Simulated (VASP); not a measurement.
A convergence study with VASP on LaB₆ (space group no. 221 when undisturbed): a few settings are varied, all else stays as given below, so the limit is that of these other settings. One atom is moved off its site, so that forces are finite.

```yaml
crystal:
  lattice:
    - [4.14752, 0.00000, 0.00000]
    - [0.00000, 4.14752, 0.00000]
    - [0.00000, 0.00000, 4.14752]
  atoms:
    - { symbol: La, position: [0.00000, 0.00000, 0.01205] }
    - { symbol: B, position: [0.80100, 0.50000, 0.50000] }
    - { symbol: B, position: [0.50000, 0.19900, 0.50000] }
    - { symbol: B, position: [0.50000, 0.80100, 0.50000] }
    - { symbol: B, position: [0.19900, 0.50000, 0.50000] }
    - { symbol: B, position: [0.50000, 0.50000, 0.80100] }
    - { symbol: B, position: [0.50000, 0.50000, 0.19900] }
```

All values below come from PBE GGA, VASP's PBE PAW potentials (set 64) (plane waves; VASP 6.6.1). The last row used: 400 eV cut-off, 8×8×8 Γ-centred mesh, Fermi-Dirac smearing of 0.10 eV, potentials La B.

| setting | E (eV/atom) | pressure (GPa) | irreducible k-points |
|---|---|---|---|
| NBANDS = 15 | -7.0059 | 0.82 | 75 |
| NBANDS = 16 | (withheld) | 0.83 | 75 |
| NBANDS = 17 | -7.0057 | 0.83 | 75 |
| NBANDS = 18 | -7.0057 | 0.83 | 75 |
| NBANDS = 19 | -7.0057 | 0.83 | 75 |
| NBANDS = 21 | -7.0057 | 0.82 | 75 |
| NBANDS = 25 | -7.0057 | 0.83 | 75 |
| NBANDS = 31 | -7.0057 | 0.84 | 75 |
| NBANDS = 47 | -7.0057 | 0.83 | 75 |

Q: Fill in the missing entries.

A: 
- NBANDS = 16, E (eV/atom): -7.0058

VASP warned of too few bands at NBANDS = 15; NBANDS = 16; NBANDS = 17.

Left out are rungs that failed or repeat a setting and relaxations that didn't move; long series are thinned to 24 rows.

The structure is a typed LaB6 crystal (space group no. 221). The cell was not relaxed at this level, it is distorted from the ideal structure. The electron count is odd and the run is not spin-polarised, which forces a metal.
